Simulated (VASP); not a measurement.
Calculation: PBE GGA, VASP's PBE PAW potentials (set 64) (plane waves; VASP).

A VASP calculation is set up with these files.

KPOINTS:
```
kpoints
0
G
3 5 1
0 0 0
```

File POSCAR:
```
HgSe(110) slab
1
    6.2704467616     0.0000000000     0.0000000000
    0.0000000000     4.4338751894     0.0000000000
    0.0000000000     0.0000000000    33.2053539968
Hg Se
8 8
Direct
  0.9491120502   0.0000000000   0.7164168268
  0.5102486953   0.5000000000   0.6742045990
  0.0002601346   0.0000000000   0.5959598564
  0.5091635672   0.5000000000   0.5362933324
  0.0091635672   0.0000000000   0.4637066676
  0.5002601346   0.5000000000   0.4040401436
  0.0102486953   0.0000000000   0.3257954010
  0.4491120502   0.5000000000   0.2835831732
  0.2642118993   0.0000000000   0.6636597408
  0.7541364556   0.5000000000   0.7398440480
  0.2586266414   0.0000000000   0.5316818049
  0.7542405564   0.5000000000   0.6027824991
  0.2542405564   0.0000000000   0.3972175009
  0.7586266414   0.5000000000   0.4683181951
  0.2541364556   0.0000000000   0.2601559520
  0.7642118993   0.5000000000   0.3363402592
```

### INCAR
```
LORBIT  =  11   ! lm-projected
GGA  =  PE   ! PBE
EDIFF  =  1E-6   ! SCF stop (eV)
LVHAR  =  .TRUE.
NELM  =  100   ! most electronic steps
LASPH  =  .TRUE.   ! aspherical one-centre terms
SIGMA  =  0.05   ! width (eV)
SYSTEM  =  HgSe(110) slab
DIPOL  =  0.5 0.5 0.5
NELMIN  =  4
ALGO  =  Normal
IDIPOL  =  3
LMAXMIX  =  6
PREC  =  Normal
LDIPOL  =  .TRUE.
ISMEAR  =  0
LWAVE  =  .FALSE.
LREAL  =  .FALSE.   ! projection in real space or not
LCHARG  =  .FALSE.
ENCUT  =  400   ! plane-wave cut-off (eV)
```

POTCAR, in this order: Hg Se (PBE.64 set). Program: vasp_std. Read from the step before: WAVECAR.

Problem. What will the output report for the number of irreducible k-points (NKPTS), largest plane-wave count, number of space-group operations, FFT grid (NGX, NGY, NGZ)?

Solution. 
```yaml
number of irreducible k-points (NKPTS): 6
largest_plane_wave_count: 16795
number_of_space_group_operations: 4
FFT grid (NGX, NGY, NGZ): 32 × 24 × 162
```

The cell is a thin slab with vacuum, built from HgSe (zinc blende): (110) face.
